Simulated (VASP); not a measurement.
# RhSe2 in VASP: notebook

The runs below take RhSe2 through single point, with PBE.

All numbers are computed with VASP 6.6.1; they aren't measurements. Logs are shortened: lines on timing, memory, paths and dates and some standing lists are left out, and cuts for length are marked.

## 1. The cell of the first run

It takes space group Fm-3m (No. 225, cubic). The conventional cell has a = 6.184 Å, b = 6.184 Å, c = 6.184 Å, α = 90.00°, β = 90.00°, γ = 90.00°. Within 3.5 Å of Rh (site symmetry m-3m) lie 8 Se at 2.68 Å. Se (site symmetry -43m) has 4 Rh at 2.68 Å and 6 Se at 3.09 Å within 3.5 Å.

## 2. Single point, PBE

The input, INCAR:

```
SYSTEM = RhSe2
PREC     = Accurate       ! precision mode
ENCUT    = 500            ! plane-wave cutoff, eV
EDIFF    = 1E-6           ! SCF threshold, eV
ISMEAR   = -1             ! smearing method
SIGMA    = 0.05           ! smearing width, eV
LREAL    = .FALSE.        ! projectors in reciprocal space
LASPH    = .TRUE.         ! aspherical terms in the spheres
NELM     = 120            ! most SCF steps
ALGO     = Normal         ! electronic algorithm
ISIF     = 2              ! what is computed and relaxed
LWAVE    = .FALSE.        ! write WAVECAR
LCHARG   = .TRUE.         ! write CHGCAR
GGA      = PE             ! functional
LELF     = .TRUE.         ! ELF
LVHAR    = .TRUE.       
NBANDS   = 20             ! bands
GGA_COMPAT= .FALSE.
```

The input, KPOINTS:

```
regular mesh
0
G
  8 8 8
  0 0 0
```

The input, POSCAR:

```
RhSe2
1.0
    0.0000000000      3.0918218600      3.0918218600
    3.0918218600      0.0000000000      3.0918218600
    3.0918218600      3.0918218600      0.0000000000
Rh Se
1 2
Direct
    0.0000000000      0.0000000000      0.0000000000
    0.2500000000      0.2500000000      0.2500000000
    0.7500000000      0.7500000000      0.7500000000
```

Potentials or basis: VASP PAW PBE potentials, release 64 (Rh_pv, Se).

Run with:

```console
cat potpaw_PBE.64/Rh_pv/POTCAR potpaw_PBE.64/Se/POTCAR > POTCAR
mpirun -np 1 vasp_std > vasp.out
```

OUTCAR:

```text
SYSTEM = RhSe2
   PREC = Accurate
   ENCUT = 500
   EDIFF = 1E-6
   ISMEAR = -1
   LREAL = .FALSE.
   LASPH = .TRUE.
   NELM = 120
   ISIF = 2
   GGA = PE

 ion  position               nearest neighbor table
   1  0.000  0.000  0.000-   2 2.68   3 2.68   3 2.68   3 2.68   3 2.68   2 2.68   2 2.68   2 2.68

   2  0.250  0.250  0.250-   1 2.68   1 2.68   1 2.68   1 2.68
   3  0.750  0.750  0.750-   1 2.68   1 2.68   1 2.68   1 2.68

  LATTYP: Found a face centered cubic cell.
 ALAT       =     6.1836437200

  Lattice vectors:

 A1 = (   0.0000000000,   3.0918218600,   3.0918218600)
 A2 = (   3.0918218600,   0.0000000000,   3.0918218600)
 A3 = (   3.0918218600,   3.0918218600,   0.0000000000)

Analysis of symmetry for initial positions (statically):
=====================================================================
 Subroutine PRICEL returns:
 Original cell was already a primitive cell.

 Routine SETGRP: Setting up the symmetry group for a
 face centered cubic supercell.

 Subroutine GETGRP returns: Found 48 space group operations
 (whereof 48 operations were pure point group operations)
 out of a pool of 48 trial point group operations.

The static configuration has the point symmetry O_h .

Analysis of symmetry for dynamics (positions and initial velocities):
=====================================================================
 Subroutine PRICEL returns:
 Original cell was already a primitive cell.

 Routine SETGRP: Setting up the symmetry group for a
 face centered cubic supercell.

 Subroutine GETGRP returns: Found 48 space group operations
 (whereof 48 operations were pure point group operations)
 out of a pool of 48 trial point group operations.

The dynamic configuration has the point symmetry O_h .

 Subroutine INISYM returns: Found 48 space group operations
 (whereof 48 operations are pure point group operations),
 and found     1 'primitive' translations

----------------------------------------------------------------------------------------

                                     Primitive cell

  volume of cell :      59.1117

  direct lattice vectors                    reciprocal lattice vectors
     0.000000000  3.091821860  3.091821860    -0.161716950  0.161716950  0.161716950
     3.091821860  0.000000000  3.091821860     0.161716950 -0.161716950  0.161716950
     3.091821860  3.091821860  0.000000000     0.161716950  0.161716950 -0.161716950

  length of vectors
     4.372496407  4.372496407  4.372496407     0.280101973  0.280101973  0.280101973

  position of ions in fractional coordinates (direct lattice)
     0.000000000  0.000000000  0.000000000
     0.250000000  0.250000000  0.250000000
     0.750000000  0.750000000  0.750000000

  ion indices of the primitive-cell ions
   primitive index   ion index
                 1           1
                 2           2
                 3           3

----------------------------------------------------------------------------------------

 KPOINTS: regular mesh

Automatic generation of k-mesh.
 Grid dimensions read from file:
 generate k-points for:    8    8    8

 Generating k-lattice:

  Cartesian coordinates                     Fractional coordinates (reciprocal lattice)
    -0.020214619  0.020214619  0.020214619     0.125000000  0.000000000  0.000000000
     0.020214619 -0.020214619  0.020214619     0.000000000  0.125000000  0.000000000
     0.020214619  0.020214619 -0.020214619     0.000000000  0.000000000  0.125000000

  Length of vectors
     0.035012747  0.035012747  0.035012747

  Shift w.r.t. Gamma in fractional coordinates (k-lattice)
     0.000000000  0.000000000  0.000000000

 Subroutine IBZKPT returns following result:
 ===========================================

 Found     29 irreducible k-points:

 Following reciprocal coordinates:
            Coordinates               Weight
  0.000000  0.000000  0.000000      1.000000
  0.125000  0.000000  0.000000      8.000000
  0.250000  0.000000  0.000000      8.000000
  0.375000  0.000000  0.000000      8.000000
  0.500000  0.000000  0.000000      4.000000
  0.125000  0.125000  0.000000      6.000000
[... 16 lines left out ...]
  0.500000  0.250000  0.125000     48.000000
 -0.375000  0.250000  0.125000     24.000000
 [... further k-points ...]
   k-points           NKPTS =     29   k-points in BZ     NKDIM =     29   number of bands    NBANDS=     20
   number of dos      NEDOS =    301   number of ions     NIONS =      3
   total plane-waves  NPLWV =  32768
   dimension x,y,z NGX =    32 NGY =   32 NGZ =   32
   dimension x,y,z NGXF=    64 NGYF=   64 NGZF=   64
   ions per type =               1   2
   NGX,Y,Z   is equivalent  to a cutoff of  12.17, 12.17, 12.17 a.u.
   NGXF,Y,Z  is equivalent  to a cutoff of  24.33, 24.33, 24.33 a.u.
 SYSTEM =  RhSe2
   PREC   = accura    normal or accurate (medium, high low for compatibility)
   ISTART =      0    job   : 0-new  1-cont  2-samecut
   ICHARG =      2    charge: 1-file 2-atom 10-const
   ISPIN  =      1    spin polarized calculation?
   LNONCOLLINEAR =      F non collinear calculations
   LSORBIT =      F    spin-orbit coupling
   LASPH  =      T    aspherical Exc in radial PAW
   ENCUT  =  500.0 eV  36.75 Ry    6.06 a.u.   7.97  7.97  7.97*2*pi/ulx,y,z
   NELM   =    120;   NELMIN=  2; NELMDL= -5     # of ELM steps
   EDIFF  = 0.1E-05   stopping-criterion for ELM
   LREAL  =      F    real-space projection
   EDIFFG = 0.1E-04   stopping-criterion for IOM
   NSW    =      0    number of steps for IOM
   IBRION =     -1    ionic relax: 0-MD 1-quasi-New 2-CG
   NFREE  =      0    steps in history (QN), initial steepest desc. (CG)
   ISIF   =      2    stress and relaxation
   ISYM   =      2    0-nonsym 1-usesym 2-fastsym
   POTIM  = 0.5000    time-step for ionic-motion
   TEBEG  =    0.0;   TEEND  =   0.0 temperature during run
   PSTRESS=    0.0 pullay stress
   NELECT =      27.0000    total number of electrons
   NUPDOWN=      -1.0000    fix difference up-down
   EMIN   =  10.00;   EMAX   =-10.00  energy-range for DOS
   EFERMI =   0.00;   METHOD = LEGACY
   ISMEAR =    -1;   SIGMA  =   0.05  broadening in eV -4-tet -1-fermi 0-gaus
   EFERMI_NEDOS =   21; number of points for ismear=-14 and -15
   IALGO  =     38    algorithm
   IMIX   =      4    mixing-type and parameters
     AMIX     =   0.40;   BMIX     =  1.00
     AMIX_MAG =   1.60;   BMIX_MAG =  1.00
  volume/ion in A,a.u.               =      19.70       132.97
  Fermi-wavevector in a.u.,A,eV,Ry     =   1.260777  2.382523 21.627260  1.589559
  Thomas-Fermi vector in A             =   2.394270
   LORBIT       =      0    0 simple, 1 ext, 2 COOP (PROOUT), +10 PAW based schemes
   GGA     = PE    functional components
   LHFCALC =     F    Hartree Fock is set to
   AEXX    =    0.0000 exact exchange contribution
   IVDW    =     0    specifies the selected vdW correction
   LEPSILON=     F    determine dielectric tensor
   LRPA    =     F    only Hartree local field effects (RPA)
 non-spin polarized calculation
  energy-cutoff  :      500.00
  volume of cell :       59.11
 maximum number of plane-waves:      1524
   NGX = 15   NGY = 15   NGZ = 15

 number of electron      26.9999992 magnetization

 Free energy of the ion-electron system (eV)
  ---------------------------------------------------
  ext. energy  EPLUGINS =         0.00000000
  ---------------------------------------------------
  free energy    TOTEN  =       -14.89551855 eV

  energy without entropy =      -14.87993660  energy(sigma->0) =      -14.88772758

 E-fermi :   6.4935     XC(G=0): -10.8256

 val. band max:        6.4338557903   @ k =   0.5000   0.2500   0.1250
 cond. band min:       6.5289496867   @ k =  -0.3750   0.3750   0.1250
 fundamental gap:      0.0950938964
 Fermi energy:         6.4934693989

 k-point     1 :       0.0000    0.0000    0.0000
  band No.  band energies     occupation
      1     -39.9678      2.00000
      2     -39.9678      2.00000
      3     -39.9678      2.00000
      4      -9.0470      2.00000
      5      -5.0360      2.00000
      6       0.7148      2.00000
[... 12 lines left out ...]
     19      10.7249      0.00000
     20      10.9873      0.00000

 k-point     2 :       0.1250    0.0000    0.0000
  band No.  band energies     occupation
      1     -39.9682      2.00000
      2     -39.9678      2.00000
      3     -39.9678      2.00000
      4      -8.9169      2.00000
      5      -5.2808      2.00000
      6       0.8084      2.00000
[... 12 lines left out ...]
     19      11.1904      0.00000
     20      11.8575      0.00000

 k-point     3 :       0.2500    0.0000    0.0000
  band No.  band energies     occupation
      1     -39.9694      2.00000
      2     -39.9680      2.00000
      3     -39.9680      2.00000
      4      -8.5448      2.00000
      5      -5.8603      2.00000
      6       1.0594      2.00000
[... 12 lines left out ...]
     19      12.3380      0.00000
     20      13.6042      0.00000

 k-point     4 :       0.3750    0.0000    0.0000
  band No.  band energies     occupation
      1     -39.9705      2.00000
      2     -39.9682      2.00000
      3     -39.9682      2.00000
      4      -7.9855      2.00000
      5      -6.5578      2.00000
      6       1.3577      2.00000
[... 12 lines left out ...]
     19      13.8156      0.00000
     20      14.4724      0.00000

 k-point     5 :       0.5000    0.0000    0.0000
  band No.  band energies     occupation
      1     -39.9710      2.00000
      2     -39.9683      2.00000
      3     -39.9683      2.00000
      4      -7.4239      2.00000
      5      -7.1613      2.00000
      6       1.4993      2.00000
[... 12 lines left out ...]
     19      14.8434      0.00000
     20      14.8434      0.00000

 k-point     6 :       0.1250    0.1250    0.0000
  band No.  band energies     occupation
      1     -39.9683      2.00000
      2     -39.9679      2.00000
      3     -39.9679      2.00000
      4      -8.8749      2.00000
      5      -5.3419      2.00000
      6       0.7606      2.00000
[... 12 lines left out ...]
     19      11.7997      0.00000
     20      11.7997      0.00000

 k-point     7 :       0.2500    0.1250    0.0000
  band No.  band energies     occupation
      1     -39.9691      2.00000
      2     -39.9681      2.00000
      3     -39.9681      2.00000
      4      -8.5883      2.00000
      5      -5.7613      2.00000
      6       0.8931      2.00000
[... 12 lines left out ...]
     19      12.9277      0.00000
     20      13.1419      0.00000
[... 277 lines left out ...]
 k-point    20 :      -0.3750    0.3750    0.0000
  band No.  band energies     occupation
      1     -39.9705      2.00000
      2     -39.9696      2.00000
      3     -39.9687      2.00000
      4      -7.2799      2.00000
      5      -6.9217      2.00000
      6      -0.3163      2.00000
[... 12 lines left out ...]
     19      15.7500      0.00000
     20      15.9478      0.00000

 k-point    21 :       0.5000    0.5000    0.0000
  band No.  band energies     occupation
      1     -39.9711      2.00000
      2     -39.9690      2.00000
      3     -39.9690      2.00000
      4      -7.5221      2.00000
      5      -6.5507      2.00000
      6      -0.7170      2.00000
[... 12 lines left out ...]
     19      14.2856      0.00000
     20      16.7731      0.00000

 k-point    22 :       0.3750    0.2500    0.1250
  band No.  band energies     occupation
      1     -39.9697      2.00000
      2     -39.9686      2.00000
      3     -39.9682      2.00000
      4      -8.2519      2.00000
      5      -6.1414      2.00000
      6       0.7782      2.00000
[... 12 lines left out ...]
     19      13.8401      0.00000
     20      14.5828      0.00000

 k-point    23 :       0.5000    0.2500    0.1250
  band No.  band energies     occupation
      1     -39.9703      2.00000
      2     -39.9690      2.00000
      3     -39.9684      2.00000
      4      -7.7609      2.00000
      5      -6.6377      2.00000
      6       0.7083      2.00000
[... 12 lines left out ...]
     19      14.7596      0.00000
     20      15.3935      0.00000

 k-point    24 :      -0.3750    0.2500    0.1250
  band No.  band energies     occupation
      1     -39.9706      2.00000
      2     -39.9692      2.00000
      3     -39.9685      2.00000
      4      -7.2646      2.00000
      5      -7.1257      2.00000
      6       0.7173      2.00000
[... 12 lines left out ...]
     19      15.6532      0.00000
     20      15.7895      0.00000

 [... further k-points ...]
[... 5 lines left out ...]
  --------------------------------------------------------------------------------------
  -------------------------------------------------------------------------------------
  Total       -0.9716851     -0.9716851     -0.9716851     -0.0000000     -0.0000000      0.0000000
  in kB      -26.3367827    -26.3367827    -26.3367827     -0.0000000     -0.0000000      0.0000000
  external PRESSURE =     -26.3367827 kB  Pullay stress =       0.0000000 kB

 VOLUME and BASIS-vectors are now :
 -----------------------------------------------------------------------------
  energy-cutoff  :      500.00
  volume of cell :       59.11
      direct lattice vectors                 reciprocal lattice vectors
     0.000000000  3.091821860  3.091821860    -0.161716950  0.161716950  0.161716950
     3.091821860  0.000000000  3.091821860     0.161716950 -0.161716950  0.161716950
     3.091821860  3.091821860  0.000000000     0.161716950  0.161716950 -0.161716950

 POSITION                                       TOTAL-FORCE (eV/Angst)
 -----------------------------------------------------------------------------------
      0.00000      0.00000      0.00000        -0.000000     -0.000000     -0.000000
      1.54591      1.54591      1.54591         0.000000      0.000000      0.000000
      4.63773      4.63773      4.63773        -0.000000     -0.000000     -0.000000
 -----------------------------------------------------------------------------------
    total drift:                                0.000000     -0.000000      0.000000

  FREE ENERGIE OF THE ION-ELECTRON SYSTEM (eV)
  ---------------------------------------------------
  free  energy   TOTEN  =       -14.8955185529 eV

  energy  without entropy=      -14.8799365986  energy(sigma->0) =      -14.88772758
```

It took 32 s on 1 thread of Intel Xeon 8481C, shared host; peak memory 0.19 GiB.

What came out:

```yaml
Free_energy: -14.8955 eV
Pressure: -2.6 GPa
Band_gap_on_the_k_mesh: zero (an odd number of electrons rules out a gap without spin polarisation)
```

Levels at points of the mesh, in eV from the Fermi level:
```tsv
k point	band 11	band 12	band 13	band 14	band 15	band 16
(0.00, 0.00, 0.00)	-0.49	-0.49	-0.49	1.08	1.08	1.08
(0.50, 0.00, 0.00)	-3.04	-2.22	-2.22	-1.06	1.17	1.17
(0.50, 0.50, 0.00)	-2.13	-1.99	-1.20	1.32	2.18	2.18
```

Caveat: an odd number of electrons without spin polarisation forces a metal; a magnetic or distorted state may lie lower.

(Continued in part 2 of 2.)

The gap in the log of VASP goes by the Fermi energy; the results here count the filled bands.